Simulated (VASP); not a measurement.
Calculation: PBE GGA, VASP's PBE PAW potentials (set 64) (plane waves; VASP).

A VASP calculation is set up with these files.

### INCAR
```
SYSTEM = Be2C
PREC = Accurate
ENCUT = 400
EDIFF = 1E-6
NELM = 100
ALGO = Normal
LREAL = .FALSE.
LASPH = .TRUE.
ISMEAR = -1
SIGMA = 0.01
GGA = PE
LWAVE = .FALSE.
LCHARG = .FALSE.
ISIF = 2
```

### KPOINTS
```
Automatic mesh
0
Gamma
7 7 7
0 0 0
```

File KPOINTS_OPT:
```
k-points along high-symmetry lines
10
Line-mode
Reciprocal
  0.000000   0.000000   0.000000 ! GAMMA
  0.500000   0.000000   0.500000 ! X

  0.500000   0.000000   0.500000 ! X
  0.625000   0.250000   0.625000 ! U

  0.375000   0.375000   0.750000 ! K
  0.000000   0.000000   0.000000 ! GAMMA

  0.000000   0.000000   0.000000 ! GAMMA
  0.500000   0.500000   0.500000 ! L

  0.500000   0.500000   0.500000 ! L
  0.500000   0.250000   0.750000 ! W

  0.500000   0.250000   0.750000 ! W
  0.500000   0.000000   0.500000 ! X
```

POSCAR:
```
Be2C
1
    0.0000000000     2.1568490000     2.1568490000
    2.1568490000     0.0000000000     2.1568490000
    2.1568490000     2.1568490000     0.0000000000
Be C
2 1
Direct
  0.7500000000   0.7500000000   0.7500000000
  0.2500000000   0.2500000000   0.2500000000
  0.0000000000   0.0000000000   0.0000000000
```

POTCAR, in this order: Be C (PBE.64 set). Program: vasp_std.

Q: What will the output report for the number of irreducible k-points (NKPTS), largest plane-wave count, number of space-group operations, FFT grid (NGX, NGY, NGZ)?

A: 
```yaml
number of irreducible k-points (NKPTS): 20
largest_plane_wave_count: 378
number_of_space_group_operations: 48
FFT grid (NGX, NGY, NGZ): 20 × 20 × 20
```

The structure comes from a computed database's Be2C entry; how it stands against other phases isn't given here. The cell was not relaxed at this level.
